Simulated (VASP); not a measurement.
OSZICAR of a VASP run on Cr (bcc, started in AFM order):

OSZICAR:
```
       N       E                     dE             d eps       ncg     rms          rms(c)
DAV:   1     0.228901797338E+03    0.22890E+03   -0.14265E+04  3600   0.182E+03
DAV:   2    -0.151941269684E+02   -0.24410E+03   -0.24247E+03  3784   0.500E+02
DAV:   3    -0.233751693079E+02   -0.81810E+01   -0.80971E+01  4680   0.104E+02
DAV:   4    -0.234809419239E+02   -0.10577E+00   -0.10567E+00  4280   0.121E+01
DAV:   5    -0.234833231265E+02   -0.23812E-02   -0.23812E-02  4944   0.144E+00    0.194E+01
DAV:   6    -0.199431857750E+02    0.35401E+01   -0.21764E+01  3952   0.559E+01    0.517E+00
DAV:   7    -0.199478351295E+02   -0.46494E-02   -0.29426E-01  3960   0.761E+00    0.302E+00
DAV:   8    -0.199412583045E+02    0.65768E-02   -0.20626E-02  4664   0.176E+00    0.118E+00
DAV:   9    -0.199294960063E+02    0.11762E-01   -0.24547E-02  4544   0.154E+00    0.287E-01
DAV:  10    -0.199301787761E+02   -0.68277E-03   -0.18064E-03  5024   0.486E-01    0.136E-01
DAV:  11    -0.199304334035E+02   -0.25463E-03   -0.21031E-03  4848   0.276E-01    0.104E-01
DAV:  12    -0.199306542042E+02   -0.22080E-03   -0.42293E-03  4632   0.429E-01    0.501E-02
DAV:  13    -0.199307062726E+02   -0.52068E-04   -0.83211E-04  4592   0.207E-01    0.309E-02
DAV:  14    -0.199307141887E+02   -0.79161E-05   -0.13707E-04  4464   0.685E-02    0.149E-02
DAV:  15    -0.199307177653E+02   -0.35766E-05   -0.17309E-04  4776   0.780E-02    0.148E-03
DAV:  16    -0.199307178923E+02   -0.12703E-06   -0.19321E-06  2960   0.180E-02
   1 F= -.19930718E+02 E0= -.19931135E+02  d E =-.199307E+02  mag=    -0.0000
       N       E                     dE             d eps       ncg     rms          rms(c)
DAV:   1    -0.285016563562E+02   -0.85709E+01   -0.19063E+02  3616   0.198E+02    0.329E+01
DAV:   2    -0.201128129815E+02    0.83888E+01   -0.40939E+01  3680   0.848E+01    0.764E+00
DAV:   3    -0.199431390699E+02    0.16967E+00   -0.11102E+00  4048   0.110E+01    0.546E+00
DAV:   4    -0.198738427965E+02    0.69296E-01   -0.84538E-02  3920   0.423E+00    0.329E+00
DAV:   5    -0.198636198221E+02    0.10223E-01   -0.45423E-02  4384   0.207E+00    0.348E-01
DAV:   6    -0.198647823708E+02   -0.11625E-02   -0.10746E-02  4464   0.901E-01    0.255E-01
DAV:   7    -0.198653494938E+02   -0.56712E-03   -0.76804E-03  4976   0.901E-01    0.133E-01
DAV:   8    -0.198656475157E+02   -0.29802E-03   -0.49812E-03  4576   0.619E-01    0.790E-02
DAV:   9    -0.198656978037E+02   -0.50288E-04   -0.26477E-04  4712   0.163E-01    0.644E-02
DAV:  10    -0.198658624925E+02   -0.16469E-03   -0.92082E-03  4816   0.913E-01    0.293E-02
DAV:  11    -0.198658604511E+02    0.20415E-05   -0.13341E-04  4224   0.131E-01    0.108E-02
DAV:  12    -0.198658603096E+02    0.14145E-06   -0.13806E-05  4240   0.483E-02    0.559E-03
DAV:  13    -0.198658601477E+02    0.16193E-06   -0.30061E-05  4304   0.524E-02    0.271E-03
DAV:  14    -0.198658600039E+02    0.14383E-06   -0.99810E-07  1792   0.116E-02
   2 F= -.19865860E+02 E0= -.19865254E+02  d E =0.648579E-01  mag=    -0.0000
       N       E                     dE             d eps       ncg     rms          rms(c)
DAV:   1    -0.228518140829E+02   -0.29860E+01   -0.65635E+01  3728   0.129E+02    0.133E+01
DAV:   2    -0.200857902163E+02    0.27660E+01   -0.18450E+01  3776   0.469E+01    0.187E+00
DAV:   3    -0.200335490759E+02    0.52241E-01   -0.19783E-01  3648   0.538E+00    0.122E+00
DAV:   4    -0.200127496400E+02    0.20799E-01   -0.46599E-02  3776   0.277E+00    0.229E-01
DAV:   5    -0.200122242621E+02    0.52538E-03   -0.52983E-03  3984   0.874E-01    0.123E-01
DAV:   6    -0.200122216306E+02    0.26315E-05   -0.74885E-04  3872   0.246E-01    0.710E-02
DAV:   7    -0.200121614455E+02    0.60185E-04   -0.22547E-04  3920   0.144E-01    0.855E-03
DAV:   8    -0.200121618271E+02   -0.38158E-06   -0.10626E-05  4880   0.224E-02    0.124E-02
DAV:   9    -0.200121620502E+02   -0.22311E-06   -0.34057E-07  1792   0.638E-03
   3 F= -.20012162E+02 E0= -.20011767E+02  d E =-.814442E-01  mag=    -0.0000
       N       E                     dE             d eps       ncg     rms          rms(c)
DAV:   1    -0.200197722446E+02   -0.76104E-02   -0.16879E-01  3696   0.623E+00    0.745E-01
DAV:   2    -0.200126275757E+02    0.71447E-02   -0.44990E-02  3792   0.242E+00    0.123E-01
DAV:   3    -0.200124970373E+02    0.13054E-03   -0.33880E-04  3824   0.208E-01    0.756E-02
DAV:   4    -0.200124317642E+02    0.65273E-04   -0.12235E-04  3792   0.141E-01    0.115E-02
DAV:   5    -0.200124301500E+02    0.16142E-05   -0.23539E-05  3792   0.603E-02    0.781E-03
DAV:   6    -0.200124290178E+02    0.11322E-05   -0.35785E-06  3680   0.215E-02    0.152E-03
DAV:   7    -0.200124290524E+02   -0.34585E-07   -0.40026E-07  1792   0.840E-03
   4 F= -.20012429E+02 E0= -.20012033E+02  d E =-.817112E-01  mag=     0.0000
       N       E                     dE             d eps       ncg     rms          rms(c)
DAV:   1    -0.200132661749E+02   -0.83716E-03   -0.19441E-02  3712   0.212E+00    0.249E-01
DAV:   2    -0.200124492996E+02    0.81688E-03   -0.51858E-03  3760   0.816E-01    0.408E-02
DAV:   3    -0.200124347637E+02    0.14536E-04   -0.39247E-05  3792   0.715E-02    0.249E-02
DAV:   4    -0.200124281835E+02    0.65802E-05   -0.13975E-05  3760   0.477E-02    0.387E-03
DAV:   5    -0.200124283116E+02   -0.12814E-06   -0.28455E-06  3536   0.210E-02
   5 F= -.20012428E+02 E0= -.20012033E+02  d E =-.817104E-01  mag=     0.0000
       N       E                     dE             d eps       ncg     rms          rms(c)
DAV:   1    -0.200124321822E+02   -0.39988E-05   -0.33378E-05  3680   0.891E-02    0.117E-02
DAV:   2    -0.200124304701E+02    0.17121E-05   -0.11686E-05  3776   0.389E-02    0.186E-03
DAV:   3    -0.200124304323E+02    0.37812E-07   -0.78596E-08  1792   0.334E-03
   6 F= -.20012430E+02 E0= -.20012035E+02  d E =-.212071E-05  mag=     0.0000
       N       E                     dE             d eps       ncg     rms          rms(c)
DAV:   1    -0.200124344347E+02   -0.39646E-05   -0.49388E-05  3696   0.107E-01    0.126E-02
DAV:   2    -0.200124324767E+02    0.19580E-05   -0.12968E-05  3792   0.409E-02    0.203E-03
DAV:   3    -0.200124324362E+02    0.40528E-07   -0.87204E-08  1792   0.356E-03
   7 F= -.20012432E+02 E0= -.20012037E+02  d E =-.412458E-05  mag=    -0.0000
       N       E                     dE             d eps       ncg     rms          rms(c)
DAV:   1    -0.200124324991E+02   -0.22427E-07   -0.22355E-07  1792   0.768E-03    0.756E-04
DAV:   2    -0.200124324901E+02    0.90190E-08   -0.40775E-08  1792   0.244E-03
   8 F= -.20012432E+02 E0= -.20012037E+02  d E =-.539353E-07  mag=     0.0000
       N       E                     dE             d eps       ncg     rms          rms(c)
DAV:   1    -0.200124328530E+02   -0.35385E-06   -0.13386E-06  1792   0.183E-02    0.202E-03
DAV:   2    -0.200124328082E+02    0.44778E-07   -0.23605E-07  1792   0.624E-03
   9 F= -.20012433E+02 E0= -.20012037E+02  d E =-.372029E-06  mag=     0.0000
       N       E                     dE             d eps       ncg     rms          rms(c)
DAV:   1    -0.200124336470E+02   -0.79400E-06   -0.52892E-06  3584   0.359E-02    0.416E-03
DAV:   2    -0.200124334330E+02    0.21396E-06   -0.12609E-06  1792   0.134E-02
  10 F= -.20012433E+02 E0= -.20012038E+02  d E =-.996853E-06  mag=     0.0000
       N       E                     dE             d eps       ncg     rms          rms(c)
DAV:   1    -0.200124355180E+02   -0.18710E-05   -0.22167E-05  3600   0.736E-02    0.841E-03
DAV:   2    -0.200124346551E+02    0.86284E-06   -0.55941E-06  3744   0.267E-02
  11 F= -.20012435E+02 E0= -.20012039E+02  d E =-.221893E-05  mag=     0.0000
```

Question: Which electronic solver shows in the log?

Answer: It is blocked Davidson (ALGO = Normal, or the opening steps of other solvers). The INCAR had ALGO = Normal.

Question: How was spin treated?

Answer: Collinear spin (ISPIN = 2): the summary line carries one mag value, 0.00 μB in the cell. That total would be zero for an antiferromagnet too, but here the site moments, started at 1.5 and -1.5 μB, also fell to zero: the run ended non-magnetic.

Question: Can the final energy be trusted as converged?

Answer: The calculation finished and met its thresholds. It stopped with EDIFF = 1E-6, NELM = 100, NSW = 60 and EDIFFG = -0.01 after 11 ionic steps (AM05 GGA, plane waves, VASP's PBE PAW potentials (set 64)). Energy and stress use the plane-wave basis of the starting cell.

The crystal is bcc Cr, in a two-atom cell started in AFM order. This run relaxes it, and the final energy is that of the non-magnetic state it ended in. Symmetry was kept, so distortions that lower it aren't found.
